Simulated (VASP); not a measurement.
Computed with PBE GGA, VASP's PBE PAW potentials (set 64) (plane waves; VASP).

VASP input:

**INCAR**
```
ALGO = Normal   ! blocked Davidson
LCHARG = .FALSE.
LDIPOL = .TRUE.
IBRION = 2   ! conjugate gradients
LASPH = .TRUE.   ! aspherical one-centre terms
PREC = Normal
EDIFF = 1E-5
GGA = PE
ENCUT = 400
LWAVE = .TRUE.
ISIF = 2   ! forces and stress, cell fixed
LREAL = .FALSE.   ! projection in real space or not
ISMEAR = 0   ! Gaussian
EDIFFG = -0.03
SIGMA = 0.05   ! width (eV)
IDIPOL = 3
SYSTEM = CaS(100) slab
NSW = 50   ! most ionic steps
NELM = 100
DIPOL = 0.5 0.5 0.5
NELMIN = 4
```

POSCAR:
```
CaS(100) slab
1.0
  4.0420973798   0.0000000000   0.0000000000
  0.0000000000   4.0420973798   0.0000000000
  0.0000000000   0.0000000000  32.2187300932
Ca S
6 6
Cart
  0.0000000000   2.0210486899   8.9638950865
  2.0210486899   0.0000000000  11.8220830706
  0.0000000000   2.0210486899  14.6802710546
  2.0210486899   0.0000000000  17.5384590386
  0.0000000000   2.0210486899  20.3966470226
  2.0210486899   0.0000000000  23.2548350067
  0.0000000000   2.0210486899  11.8220830706
  2.0210486899   0.0000000000   8.9638950865
  0.0000000000   2.0210486899  17.5384590386
  2.0210486899   0.0000000000  14.6802710546
  0.0000000000   2.0210486899  23.2548350067
  2.0210486899   0.0000000000  20.3966470226
```

KPOINTS:
```
Automatic mesh
0
Gamma
5 5 1
0 0 0
```

POTCAR, in this order: Ca_sv S (PBE.64 set). Program: vasp_std.

### Question
Estimate the energy per atom (σ→0), band gap (on the k-mesh).

### Answer

```
Property                          Result
------------------------  --------------
energy per atom (σ→0)     -5110 meV/atom
band gap (on the k-mesh)         2.44 eV
```

OSZICAR:
```
...
DAV:   4    -0.613169257016E+02   -0.16069E-05   -0.17580E-06   496   0.720E-03
   8 F= -.61316926E+02 E0= -.61316926E+02  d E =-.457163E-02
       N       E                     dE             d eps       ncg     rms          rms(c)
DAV:   1    -0.613170806056E+02   -0.15651E-03   -0.80863E-02   684   0.133E+00    0.121E-01
DAV:   2    -0.613173340282E+02   -0.25342E-03   -0.34248E-03   847   0.289E-01    0.585E-02
DAV:   3    -0.613173294981E+02    0.45301E-05   -0.10546E-04  1008   0.400E-02    0.395E-02
DAV:   4    -0.613173238347E+02    0.56634E-05   -0.24977E-05   648   0.289E-02
   9 F= -.61317324E+02 E0= -.61317324E+02  d E =-.398133E-03
```

The cell is a thin slab with vacuum, built from CaS (rock salt): (100) face.
